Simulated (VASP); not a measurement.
These are modified Becke-Johnson potential (mBJ), VASP's PBE PAW potentials (set 64) (plane waves; VASP) values and carry that method's errors.

VASP input:

**KPOINTS**
```
Automatic mesh
0
Gamma
6 6 6
0 0 0
```

### INCAR
```
! general
SYSTEM   =  MoSe2
PREC     =  Accurate
ENCUT    =  400   ! plane-wave cut-off (eV)
LREAL    =  F
LASPH    =  T   ! aspherical one-centre terms

! electronic loop
EDIFF    =  1E-6   ! SCF stop (eV)
NELM     =  200
ALGO     =  Normal   ! blocked Davidson
LMAXMIX  =  4   ! l cut-off of mixed one-centre charges
LMIXTAU  =  T

! smearing
ISMEAR   =  0
SIGMA    =  0.05   ! width (eV)

! functional
METAGGA  =  MBJ

! ions
ISIF     =  0

! output
LWAVE    =  F
LCHARG   =  F
```

**POSCAR**
```
MoSe2
1
    1.6602604942     0.9585519819     7.0568866473
   -1.6602604942     0.9585519819     7.0568866473
    0.0000000000    -1.9171039638     7.0568866473
Mo Se
1 2
Direct
  0.6667679344   0.6667679344   0.6667679344
  0.4123458860   0.4123458860   0.4123458860
  0.2545561795   0.2545561795   0.2545561795
```

**KPOINTS_OPT**
```
k-points along high-symmetry lines
9
Line-mode
Reciprocal
  0.000000   0.000000   0.000000 ! GAMMA
 -0.500000  -0.500000  -0.500000 ! T

 -0.500000  -0.500000  -0.500000 ! T
 -0.500000  -0.179681  -0.820319 ! H_2

 -0.179681   0.179681  -0.500000 ! H_0
  0.000000   0.000000  -0.500000 ! L

  0.000000   0.000000  -0.500000 ! L
  0.000000   0.000000   0.000000 ! GAMMA

  0.000000   0.000000   0.000000 ! GAMMA
  0.000000   0.339840  -0.339841 ! S_0

 -0.339840   0.000000  -0.660160 ! S_2
 -0.500000   0.000000  -0.500000 ! F

 -0.500000   0.000000  -0.500000 ! F
  0.000000   0.000000   0.000000 ! GAMMA
```

POTCAR, in this order: Mo_sv Se (PBE.64 set). Program: vasp_std. Read from the step before: WAVECAR.

Output

OSZICAR:
```
       N       E                     dE             d eps       ncg     rms          rms(c)
DAV:   1     0.434603979498E+03    0.43460E+03   -0.32140E+00  1088   0.207E+01    0.393E+00
DAV:   2     0.434505727032E+03   -0.98252E-01   -0.18939E+00  1088   0.110E+01    0.785E+00
DAV:   3     0.434210305060E+03   -0.29542E+00   -0.18793E-01  1255   0.228E+00    0.992E+00
DAV:   4     0.434790597871E+03    0.58029E+00   -0.22922E-01  1175   0.296E+00    0.592E+00
DAV:   5     0.435544742684E+03    0.75414E+00   -0.84860E-01  1126   0.493E+00    0.248E+00
DAV:   6     0.435717566954E+03    0.17282E+00   -0.49650E-02  1123   0.117E+00    0.164E+00
DAV:   7     0.435729364419E+03    0.11797E-01   -0.10570E-03  1226   0.233E-01    0.164E+00
DAV:   8     0.435732728039E+03    0.33636E-02   -0.45132E-05  1344   0.439E-02    0.160E+00
DAV:   9     0.435969050697E+03    0.23632E+00   -0.42006E-02  1118   0.119E+00    0.935E-01
DAV:  10     0.435966518488E+03   -0.25322E-02   -0.69062E-03  1230   0.558E-01    0.588E-01
DAV:  11     0.435937059865E+03   -0.29459E-01   -0.50142E-04  1138   0.158E-01    0.418E-01
DAV:  12     0.435876156667E+03   -0.60903E-01   -0.60110E-04  1109   0.216E-01    0.112E-01
DAV:  13     0.435884868618E+03    0.87120E-02   -0.27205E-04  1088   0.144E-01    0.306E-02
DAV:  14     0.435896006850E+03    0.11138E-01   -0.75570E-05  1088   0.772E-02    0.438E-02
DAV:  15     0.435891374701E+03   -0.46321E-02   -0.21514E-05  1127   0.341E-02    0.139E-02
DAV:  16     0.435890628154E+03   -0.74655E-03   -0.45502E-06  1117   0.135E-02    0.164E-02
DAV:  17     0.435890798819E+03    0.17067E-03   -0.50009E-06  1075   0.137E-02    0.185E-02
DAV:  18     0.435892348131E+03    0.15493E-02   -0.15008E-06   846   0.991E-03    0.801E-03
DAV:  19     0.435892553324E+03    0.20519E-03   -0.39207E-07   544   0.471E-03    0.728E-03
DAV:  20     0.435892970396E+03    0.41707E-03   -0.15546E-07   544   0.262E-03    0.318E-03
DAV:  21     0.435893142811E+03    0.17241E-03   -0.70712E-08   544   0.193E-03    0.190E-03
DAV:  22     0.435893217673E+03    0.74862E-04   -0.12634E-08   544   0.649E-04    0.121E-03
DAV:  23     0.435893271127E+03    0.53453E-04   -0.52808E-09   544   0.382E-04    0.858E-04
DAV:  24     0.435893376441E+03    0.10531E-03   -0.16316E-08   544   0.751E-04    0.227E-04
DAV:  25     0.435893354923E+03   -0.21518E-04   -0.38697E-09   544   0.419E-04    0.804E-05
DAV:  26     0.435893355506E+03    0.58244E-06   -0.58552E-10   544   0.163E-04
   1 F= 0.43589336E+03 E0= 0.43589336E+03  d E =-.997441E-30
       N       E                     dE             ncg
       N       E                     dE             ncg
```

**OUTCAR**
```
------------------------ aborting loop because EDIFF is reached ----------------------------------------
  volume of cell :       67.38
      direct lattice vectors                 reciprocal lattice vectors
     1.660260494  0.958551982  7.056886647     0.301157560  0.173873373  0.047235183
    -1.660260494  0.958551982  7.056886647    -0.301157560  0.173873373  0.047235183
     0.000000000 -1.917103964  7.056886647     0.000000000 -0.347746747  0.047235183
  FREE ENERGIE OF THE ION-ELECTRON SYSTEM (eV)
  ---------------------------------------------------
  free  energy   TOTEN  =       435.8933555055 eV

  energy  without entropy=      435.8933555055  energy(sigma->0) =      435.89335551

     CMBJ =    1.0000

     CMBJA=   -0.0120

     CMBJB=    1.0230

     CMBJE=    0.5000

    CMBJ =    1.2422
```
(Selected blocks of OUTCAR.)

OUTCAR:
```
 val. band max:        5.1471504236   @ k =   0.5000   0.5000   0.5000

 cond. band min:       6.5276366575   @ k =  -0.1667   0.5000   0.1667


 Fermi energy:         5.5348898378

 k-point     1 :       0.0000    0.0000    0.0000
  band No.  band energies     occupation
      1     -55.8677      2.00000
      2     -30.0004      2.00000
      3     -29.8773      2.00000
      4     -29.8773      2.00000
      5      -9.1609      2.00000
      6      -8.0747      2.00000
      7      -0.4464      2.00000
      8       2.8945      2.00000
      9       2.8945      2.00000
     10       3.7935      2.00000
     11       3.7935      2.00000
     12       3.8726      2.00000
     13       4.5985      2.00000
     14       7.8663      0.00000
     15       7.8663      0.00000
     16       8.1044      0.00000
     17       8.1044      0.00000

 k-point     2 :       0.1667    0.0000    0.0000
  band No.  band energies     occupation
      1     -55.8623      2.00000
      2     -29.9879      2.00000
      3     -29.9366      2.00000
      4     -29.8909      2.00000
      5      -8.8077      2.00000
      6      -7.8969      2.00000
      7      -0.0347      2.00000
      8       2.0888      2.00000
      9       2.5384      2.00000
     10       3.2342      2.00000
     11       3.2819      2.00000
     12       4.2177      2.00000
     13       4.5208      2.00000
     14       7.0975      0.00000
     15       7.6065      0.00000
     16       7.6477      0.00000
     17       8.3202      0.00000

 k-point     3 :       0.3333    0.0000    0.0000
  band No.  band energies     occupation
      1     -55.8516      2.00000
      2     -30.0535      2.00000
      3     -29.9627      2.00000
      4     -29.9182      2.00000
      5      -7.9727      2.00000
      6      -7.4861      2.00000
      7       0.1606      2.00000
      8       1.0601      2.00000
      9       1.2022      2.00000
     10       2.5226      2.00000
     11       3.4899      2.00000
...
```

mBJ is a potential without an energy functional, so only the levels count. Without a dispersion term in the relaxation, distances and binding between the weakly bound layers, chains or molecules are unreliable, and so is what depends on them.

The structure comes from a computed database's MoSe2 entry (R3m); how it stands against other phases isn't given here. It was relaxed first. The cell's shape comes from a PBE relaxation.
